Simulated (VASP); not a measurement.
These are HSE06 screened hybrid, VASP's PBE PAW potentials (set 64) (plane waves; VASP) values and carry that method's errors.

VASP ran on this input.

### KPOINTS
```
K-points
0
gamma
1 1 1
0 0 0
```

INCAR:
```
SYSTEM  =  Ga35GeN35
PREC  =  Normal; ENCUT  =  400; LREAL  =  Auto
LASPH  =  .TRUE.; ISYM  =  0; NELECT  =  283.0
EDIFF  =  1E-5; NELM  =  50; NELMIN  =  4
ALGO  =  Normal; LMAXMIX  =  4
ISMEAR  =  0; SIGMA  =  0.05
GGA  =  PE; LHFCALC  =  .TRUE.; AEXX  =  0.25
HFSCREEN  =  0.2; PRECFOCK  =  Fast
ISPIN  =  2; MAGMOM  =  71*0.0423; NUPDOWN  =  3
ISIF  =  0
LWAVE  =  .FALSE.; LCHARG  =  .FALSE.; LORBIT  =  10
```

### POSCAR
```
Ga35GeN35
9.7366360
  0.4999999889  -0.8660253723   0.0000000000
  0.4999999889   0.8660253723   0.0000000000
  0.0000000000   0.0000000000   1.0841818448
Ga N Ge
35 35 1
Direct
  0.2214627976   0.1104948110   0.2484212661
  0.1106517180   0.2218974364   0.9990869898
  0.2242170933   0.1127175762   0.7486447095
  0.1081964113   0.2207733488   0.4966082096
  0.2103906108   0.4383177495   0.2518061415
  0.1107342273   0.5552054860   0.9991191732
  0.2258933237   0.4462553270   0.7498112957
  0.1080846357   0.5543732685   0.4967253021
  0.2213904320   0.7772068863   0.2484230096
  0.1115583373   0.8890019640   0.9994602614
  0.2242025078   0.7781935491   0.7487716671
  0.1122471142   0.8894780064   0.4997126444
  0.5543350548   0.1103014464   0.2498395454
  0.4444217674   0.2222203862   0.0005689448
  0.5565559192   0.1116161074   0.7503264049
  0.4448784142   0.2226446684   0.5009935953
  0.5527589653   0.4445436133   0.2505831039
  0.4420168552   0.5542246545   0.0025992478
  0.5603612930   0.4450222457   0.7525675335
  0.5529026357   0.7746985806   0.2506353635
  0.4443643009   0.8887395458   0.0005331821
  0.5603288358   0.7819950220   0.7526025929
  0.4449647839   0.8889067601   0.5011199639
  0.8856388811   0.1085633654   0.2487972667
  0.7778493932   0.2222199087   0.9994147856
  0.8914740381   0.1135100213   0.7489570137
  0.7755629496   0.2211096014   0.5000637537
  0.8855202566   0.4434860674   0.2487223167
  0.7778806062   0.5556784550   0.0005664539
  0.8913965664   0.4446018727   0.7490680633
  0.7805165592   0.5588997147   0.5021418796
  0.8885321437   0.7774240018   0.2497437773
  0.7777859797   0.8888758062   0.0005693754
  0.8919379456   0.7793437067   0.7508895900
  0.7806143351   0.8883852819   0.5021349647
  0.2232291041   0.1141210311   0.4369508545
  0.1074105636   0.2182930674   0.1867534642
  0.2221924732   0.1116377348   0.9369160590
  0.1144242943   0.2261157708   0.6840221283
  0.1073815003   0.5553056081   0.1868283083
  0.2220584212   0.4442187767   0.9373295748
  0.1143969344   0.5550154705   0.6841242303
  0.2233407709   0.7759787490   0.4369112759
  0.1108227577   0.8885832079   0.1875026058
  0.2221994723   0.7770513380   0.9369535747
  0.1138221931   0.8902606398   0.6873808845
  0.5540636295   0.1103134068   0.4379049887
  0.4440303523   0.2225882347   0.1887437559
  0.5552670913   0.1109021364   0.9382676190
  0.4466837568   0.2239945645   0.6884457846
  0.5551087581   0.4489080441   0.4412215998
  0.4357600017   0.5511016393   0.1929020110
  0.5551191972   0.4450674032   0.9402047204
  0.4526693564   0.5596792223   0.6901771109
  0.5551100997   0.7727774529   0.4413277903
  0.4439775981   0.8877800932   0.1887376451
  0.5550590656   0.7764582296   0.9402220289
  0.4466838139   0.8893772293   0.6885295133
  0.8862239425   0.1098500971   0.4373037469
  0.7763652537   0.2213771977   0.1873590900
  0.8891240680   0.1110633764   0.9369939108
  0.7785327282   0.2225967425   0.6876751076
  0.8861788660   0.4430411270   0.4372824529
  0.7744113717   0.5548927835   0.1887011514
  0.8892030059   0.4446502717   0.9370986852
  0.7813324190   0.5569934878   0.6892615901
  0.8910851969   0.7788586530   0.4378522845
  0.7745584060   0.8860178680   0.1887410115
  0.8893060514   0.7779017086   0.9385430377
  0.7812997986   0.8910660222   0.6892118483
  0.4385319975   0.5525923712   0.5049371661
```

POTCAR, in this order: Ga N Ge (PBE.64 set). Program: vasp_gam. Read from the step before: WAVECAR.

Output

File OSZICAR:
```
       N       E                     dE             d eps       ncg     rms          rms(c)
DAV:   1    -0.516457654337E+03   -0.51646E+03   -0.21992E+01   720   0.123E+01    0.937E+00
DAV:   2    -0.516618303086E+03   -0.16065E+00   -0.73889E-01   856   0.145E+00    0.640E+00
DAV:   3    -0.516572364623E+03    0.45938E-01   -0.23367E-02   808   0.375E-01    0.372E+00
DAV:   4    -0.516566859700E+03    0.55049E-02   -0.17126E-02   816   0.257E-01    0.219E+00
DAV:   5    -0.516616235576E+03   -0.49376E-01   -0.28034E-02   896   0.415E-01    0.127E+00
DAV:   6    -0.516618781059E+03   -0.25455E-02   -0.15933E-02   896   0.304E-01    0.722E-01
DAV:   7    -0.516617417497E+03    0.13636E-02   -0.43761E-03   888   0.180E-01    0.406E-01
DAV:   8    -0.516616860309E+03    0.55719E-03   -0.12170E-03   848   0.924E-02    0.229E-01
DAV:   9    -0.516616634043E+03    0.22627E-03   -0.16808E-04   832   0.333E-02    0.129E-01
DAV:  10    -0.516616560047E+03    0.73997E-04   -0.81371E-05   808   0.226E-02    0.706E-02
DAV:  11    -0.516616544761E+03    0.15286E-04   -0.37293E-05   616   0.153E-02    0.380E-02
DAV:  12    -0.516616544609E+03    0.15191E-06   -0.20986E-05   488   0.911E-03
   1 F= -.51661654E+03 E0= -.51661654E+03  d E =-.168786E-08  mag=     3.0000
```

File OUTCAR:
```
------------------------ aborting loop because EDIFF is reached ----------------------------------------
  volume of cell :      866.68
      direct lattice vectors                 reciprocal lattice vectors
     4.868317892 -8.432173817  0.000000000     0.102704879 -0.059296690  0.000000000
     4.868317892  8.432173817  0.000000000     0.102704879  0.059296690  0.000000000
     0.000000000  0.000000000 10.556283981     0.000000000  0.000000000  0.094730305
  FREE ENERGIE OF THE ION-ELECTRON SYSTEM (eV)
  ---------------------------------------------------
  free  energy   TOTEN  =      -516.6165446090 eV

  energy  without entropy=     -516.6165446073  energy(sigma->0) =     -516.61654461

  exchange ACFDT corr.  =         0.00000000  see jH, gK, PRB 81, 115126

 total charge

# of ion       s       p       d       tot
------------------------------------------
    1        1.016   1.388   0.381   2.785
    2        1.018   1.391   0.380   2.788
    3        1.014   1.373   0.373   2.760
    4        1.039   1.232   0.297   2.568
    5        1.042   1.237   0.286   2.565
    6        1.018   1.390   0.379   2.786
    7        1.017   1.370   0.373   2.760
    8        1.039   1.233   0.297   2.569
    9        1.016   1.388   0.381   2.785
   10        1.016   1.379   0.373   2.768
   11        1.014   1.374   0.372   2.760
   12        1.018   1.362   0.366   2.746
   13        1.016   1.383   0.377   2.776
   14        1.017   1.377   0.372   2.766
   15        1.016   1.387   0.377   2.780
   16        1.012   1.368   0.372   2.752
   17        1.013   1.369   0.371   2.753
   18        1.012   1.366   0.368   2.747
   19        1.017   1.388   0.378   2.782
   20        1.013   1.368   0.371   2.752
   21        1.016   1.377   0.372   2.766
   22        1.017   1.388   0.378   2.783
   23        1.012   1.368   0.372   2.752
   24        1.016   1.386   0.379   2.781
   25        1.017   1.379   0.372   2.768
   26        1.015   1.380   0.375   2.771
   27        1.015   1.388   0.381   2.785
   28        1.016   1.385   0.378   2.780
   29        1.017   1.378   0.372   2.766
   30        1.016   1.379   0.374   2.769
   31        1.020   1.375   0.371   2.767
   32        1.017   1.380   0.376   2.773
   33        1.016   1.378   0.372   2.766
   34        1.016   1.386   0.378   2.779
   35        1.020   1.375   0.372   2.768
   36        1.242   2.422   0.000   3.664
   37        1.240   2.439   0.000   3.678
   38        1.240   2.432   0.000   3.671
   39        1.238   2.430   0.000   3.668
   40        1.241   2.437   0.000   3.677
   41        1.240   2.438   0.000   3.677
   42        1.238   2.428   0.000   3.667
   43        1.242   2.422   0.000   3.664
   44        1.237   2.442   0.000   3.679
   45        1.240   2.432   0.000   3.672
   46        1.237   2.440   0.000   3.677
   47        1.236   2.443   0.000   3.680
   48        1.238   2.440   0.000   3.677
   49        1.240   2.434   0.000   3.674
   50        1.237   2.442   0.000   3.680
   51        1.247   2.416   0.000   3.663
   52        1.238   2.427   0.000   3.665
   53        1.240   2.434   0.000   3.674
   54        1.249   2.434   0.000   3.683
   55        1.247   2.417   0.000   3.663
   56        1.238   2.439   0.000   3.677
   57        1.239   2.436   0.000   3.675
   58        1.237   2.442   0.000   3.680
   59        1.241   2.430   0.000   3.671
   60        1.238   2.440   0.000   3.677
   61        1.240   2.434   0.000   3.673
   62        1.237   2.442   0.000   3.679
   63        1.241   2.429   0.000   3.670
   64        1.238   2.440   0.000   3.678
   65        1.241   2.432   0.000   3.672
   66        1.238   2.444   0.000   3.681
   67        1.236   2.447   0.000   3.684
   68        1.237   2.441   0.000   3.678
   69        1.240   2.435   0.000   3.675
   70        1.237   2.445   0.000   3.682
   71        1.127   1.108   0.172   2.407
--------------------------------------------------
tot         80.142 134.157  13.039 227.338

 magnetization (x)

# of ion       s       p       d       tot
------------------------------------------
    1        0.008  -0.000   0.003   0.011
    2        0.006   0.002   0.007   0.016
    3        0.006  -0.003   0.003   0.005
    4        0.003   0.018   0.009   0.030
    5        0.053   0.088   0.010   0.151
    6        0.006   0.002   0.008   0.016
    7        0.012  -0.004   0.002   0.010
    8        0.002   0.015   0.009   0.026
    9        0.008  -0.001   0.003   0.010
   10        0.006  -0.003   0.007   0.009
   11        0.006  -0.004   0.003   0.005
   12        0.002  -0.000   0.000   0.002
   13        0.007  -0.001   0.004   0.009
   14        0.005  -0.002   0.007   0.011
...
```
(Selected blocks of OUTCAR.)

OUTCAR:
```
 val. band max:        4.5835672480   @ k =   0.0000   0.0000   0.0000

 cond. band min:       2.0781326350   @ k =   0.0000   0.0000   0.0000


 Fermi energy:         4.8945105343

 spin component 1

 k-point     1 :       0.0000    0.0000    0.0000
  band No.  band energies     occupation
      1     -15.3058      1.00000
      2     -14.4748      1.00000
      3     -14.3745      1.00000
      4     -14.1593      1.00000
      5     -14.0030      1.00000
      6     -13.9664      1.00000
      7     -13.9323      1.00000
      8     -13.9121      1.00000
      9     -13.8332      1.00000
     10     -13.4604      1.00000
     11     -13.3954      1.00000
     12     -13.3915      1.00000
     13     -13.3015      1.00000
     14     -13.2782      1.00000
     15     -13.2552      1.00000
     16     -13.2385      1.00000
     17     -13.2353      1.00000
     18     -13.2172      1.00000
     19     -13.1982      1.00000
     20     -13.1794      1.00000
     21     -13.0706      1.00000
     22     -12.9097      1.00000
     23     -12.6781      1.00000
     24     -12.5936      1.00000
     25     -12.5401      1.00000
     26     -12.5289      1.00000
     27     -12.4923      1.00000
     28     -12.4570      1.00000
     29     -12.4515      1.00000
     30     -12.4438      1.00000
     31     -12.4055      1.00000
     32     -12.3992      1.00000
     33     -12.3747      1.00000
     34     -12.3496      1.00000
     35     -12.3246      1.00000
     36      -6.1402      1.00000
     37      -5.3718      1.00000
     38      -4.7385      1.00000
     39      -4.6138      1.00000
     40      -4.5786      1.00000
     41      -4.5559      1.00000
     42      -4.4842      1.00000
     43      -4.3661      1.00000
     44      -4.3566      1.00000
     45      -4.3305      1.00000
     46      -4.3256      1.00000
     47      -4.3008      1.00000
     48      -4.1298      1.00000
     49      -4.0898      1.00000
...
```

The cell is charged, with a uniform compensating background. The supercell is sampled at Γ alone, which is coarse: total energies, pressure and levels can be off, energies of defects by several tenths of an eV.

The cell is a supercell with a defect, built from GaN (wurtzite): Ge_Ga-vac_N, charge +1. Its total moment is held at 3 μB (NUPDOWN = 3), a high-spin state. The highest filled spin-up level (4.58 eV) lies well above the lowest empty spin-down level (2.08 eV), which points to an excited state, not the ground state, and the printed band edges give no band gap. The cell's shape comes from a PBE relaxation.
